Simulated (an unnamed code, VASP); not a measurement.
# Cross-check of Zr52Cu9 (liquid Cu15Zr85 at 1900 K) between VASP and the unnamed code

One calculation is typed for both programs; each brings its own data sets. How far apart do they land? The cell is taken from a series of runs on this material, whose earlier steps may have relaxed, scaled, displaced or heated it; both programs get it as it stands.

Method: plane waves, with VASP 6.6.1 beside it; PBE, in the unnamed code.

## 1. The structure

The cell holds 61 atoms: 9 Cu and 52 Zr. Cell: a = 11.159 Å, b = 11.159 Å, c = 11.159 Å, α = 90.0°, β = 90.0°, γ = 90.0°. As first built, before any earlier steps moved the atoms or strained the cell (in the runner's words): 61 atoms (9 Cu, 52 Zr) placed at random at 6.06 g/cm^3, melted at 2200 K for 10 ps at fixed volume with the Finnis-Sinclair Cu-Zr potential (Mendelev, file CuZr_mm.eam.fs of the LAMMPS distribution). Snapshot at the end of a hold of 10 ps at 1900 K and zero pressure.

## 2. VASP: single point, PBE

With cell and atoms fixed, the geometry can't cause a difference; cores, projectors, grids and the points listed under the comparison can.

Lines of VASP's logs that name or quote its potential files are left out.

The input, INCAR:

```
SYSTEM = Zr52Cu9
PREC = Accurate
ENCUT = 600
EDIFF = 1E-06
NELM = 120
ISMEAR = -1
SIGMA = 0.05
LREAL = Auto
ALGO = Normal
GGA = PE
NBANDS = 424
LASPH = .TRUE.
LORBIT = 11
LWAVE = .FALSE.
LCHARG = .FALSE.
ISIF = 2
GGA_COMPAT = .FALSE.
NCORE = 2
```

The input, POSCAR:

```
Zr52Cu9
1.0
   11.1585000000      0.0000000000      0.0000000000
    0.0000000000     11.1585000000      0.0000000000
    0.0000000000      0.0000000000     11.1585000000
Cu Zr
9 52
Direct
    0.1521200000      0.8773200000      0.3958800000
    0.3684900000      0.4644200000      0.4585700000
    0.5203400000      0.2550400000      0.6662100000
    0.5737400000      0.5609800000      0.3591900000
    0.1267400000      0.9672000000      0.1513500000
    0.7591300000      0.3559800000      0.5755900000
    0.7193100000      0.7531400000      0.9841800000
    0.1744500000      0.5475800000      0.2086500000
    0.8045800000      0.0095000000      0.0113900000
    0.7369500000      0.4107000000      0.8401800000
    0.3590500000      0.9403800000      0.2765300000
    0.2733300000      0.5579800000      0.9283100000
    0.8283900000      0.5764000000      0.4849600000
    0.3163700000      0.1990300000      0.6083800000
    0.9880800000      0.7049200000      0.2938900000
    0.5650900000      0.7788900000      0.4497600000
    0.6060900000      0.0771600000      0.5250600000
    0.0577800000      0.3839400000      0.0269300000
    0.1007700000      0.5856100000      0.5569200000
    0.9015300000      0.5917900000      0.9751400000
    0.8329700000      0.6475000000      0.7378800000
    0.5431000000      0.2823600000      0.3822200000
    0.1185800000      0.3949200000      0.3531300000
    0.3637400000      0.0481800000      0.8016900000
    0.8854400000      0.2370800000      0.1005500000
    0.8119200000      0.2270000000      0.3835900000
    0.6272000000      0.8581500000      0.7109200000
    0.0393300000      0.4729000000      0.7686600000
    0.0348600000      0.3183400000      0.6013900000
    0.5676600000      0.5343400000      0.6280500000
    0.1005500000      0.0202700000      0.9245600000
    0.8868200000      0.1934600000      0.8692600000
    0.2076400000      0.7397000000      0.1298600000
    0.7068300000      0.7273200000      0.2389100000
    0.0336700000      0.1001300000      0.4489000000
    0.4150200000      0.3232000000      0.9440400000
    0.9599900000      0.8199500000      0.0460400000
    0.5609300000      0.6224000000      0.8816100000
    0.6267500000      0.9417300000      0.2830700000
    0.3359000000      0.2019900000      0.3627100000
    0.1871300000      0.2548800000      0.8473000000
    0.8881900000      0.4790100000      0.2339900000
    0.2867200000      0.8309400000      0.9260800000
    0.0819500000      0.9882500000      0.6865900000
    0.3174000000      0.4419500000      0.7033100000
    0.3905400000      0.9301000000      0.5784700000
    0.8413400000      0.1012800000      0.6347300000
    0.6281800000      0.1249400000      0.8600300000
    0.5535400000      0.9081200000      0.9989900000
    0.5957900000      0.1721100000      0.1291500000
    0.8973000000      0.9614300000      0.2511600000
    0.3123000000      0.6916700000      0.4023900000
    0.8997000000      0.8254300000      0.5230000000
    0.1118100000      0.1769200000      0.2027600000
    0.4441500000      0.6766700000      0.1596700000
    0.0976400000      0.7427100000      0.8081400000
    0.3638800000      0.7128100000      0.6967000000
    0.6403100000      0.4720000000      0.1022700000
    0.3770500000      0.3932900000      0.1939000000
    0.8644700000      0.9175900000      0.8130400000
    0.3480000000      0.1082300000      0.0801400000
```

The input, KPOINTS:

```
Automatic mesh
0
Gamma
1 1 1
0 0 0
```

Potentials, in the order of the species: Cu and Zr_sv (PBE family, release 64).

The run is started by

```sh
mpirun -np 8 vasp_gam
```

Numbers of over 12 decimals in the logs are rounded to 6 here.

What it wrote:

```text
[banner, memory and clock lines left out]
running    8 mpi-ranks, on    1 nodes
[...]
LDA part: xc-table for (Slater+PW92), standard interpolation
 POSCAR, INCAR and KPOINTS ok, starting setup
[...]
entering main loop
       N       E                     dE             d eps       ncg     rms          rms(c)
DAV:   1     0.159184148601E+05    0.15918E+05   -0.39472E+05   848   0.225E+03
DAV:   2     0.217618557568E+04   -0.13742E+05   -0.13367E+05   872   0.708E+02
DAV:   3     0.588731574288E+02   -0.21173E+04   -0.20196E+04   920   0.290E+02
DAV:   4    -0.397715213394E+03   -0.45659E+03   -0.41891E+03  1424   0.109E+02
[...]
DAV:  23    -0.455495989644E+03   -0.17764E-05   -0.33953E-05  1136   0.363E-02    0.137E-02
DAV:  24    -0.455495990364E+03   -0.71927E-06   -0.10170E-05   848   0.184E-02    0.658E-03
DAV:  25    -0.455495989994E+03    0.36962E-06   -0.57890E-06   760   0.926E-03
   1 F= -.45549599E+03 E0= -.45513460E+03  d E =-.722771E+00
```

Parts of OUTCAR (step 2):

```text
  Total      -15.1150356      4.1448859      3.5501778     -1.9198979     -3.9521215     -1.3890355
  in kB      -17.4301973      4.7797558      4.0939565     -2.2139676     -4.5574658     -1.6017933
  external PRESSURE =      -2.8521616 kB  Pullay stress =       0.0000000 kB

 POSITION                                       TOTAL-FORCE (eV/Angst)
 -----------------------------------------------------------------------------------
      1.69743      9.78958      4.41743        -0.623364      0.143698      0.053792
      4.11180      5.18223      5.11695        -0.135757     -0.603626      0.092803
      5.80621      2.84586      7.43390         1.296307      1.079648      0.613448
      6.40208      6.25970      4.00802        -0.335365     -1.059834     -0.121225
      1.41423     10.79250      1.68884         0.382454     -1.258101      0.599797
      8.47075      3.97220      6.42272        -0.308589     -0.068181      0.765052
      8.02642      8.40391     10.98197         0.672922      0.256070     -0.064329
      1.94660      6.11017      2.32822         0.099466     -0.819617     -0.583116
      8.97791      0.10601      0.12710        -0.883479      0.284596      1.236593
      8.22326      4.58280      9.37515        -0.502345     -0.674616     -0.180585
      4.00646     10.49323      3.08566        -0.053017     -0.603336      0.566410
      3.04995      6.22622     10.35855         0.060983      0.091474      0.965136
      9.24359      6.43176      5.41143        -0.519485     -0.814504     -0.606819
      3.53021      2.22088      6.78861        -1.488021     -0.120249     -0.350712
[...]
-----------------------------------------------------------------------------------
    total drift:                                0.008981      0.021267     -0.001366

  FREE ENERGIE OF THE ION-ELECTRON SYSTEM (eV)
  ---------------------------------------------------
  free  energy   TOTEN  =      -455.4959899940 eV

  energy  without entropy=     -454.7732193534  energy(sigma->0) =     -455.13460467

[... 3 further parts left out ...]
[key lines of the parts left out:]
E-fermi :   8.0465
```

This run has no spin polarisation. Its electron count is odd, so without a moment it is a metal by construction.

(Part 1 of 2 ends here.)

[Lines on the potential files, build, host, timing and source positions are cut from VASP's logs without a mark.]

[Logs are printed without paths, hosts, clocks, repeated set-up lines and the standing remarks that a program may print on its own settings, such as how far it seeks lower states.]

[Hosts, paths, dates, database ids (printed as entryN), source tags and the programs' standing remarks are cut or masked in the printed files.]

[VASP runs that did not converge can be left out without a line of their own.]
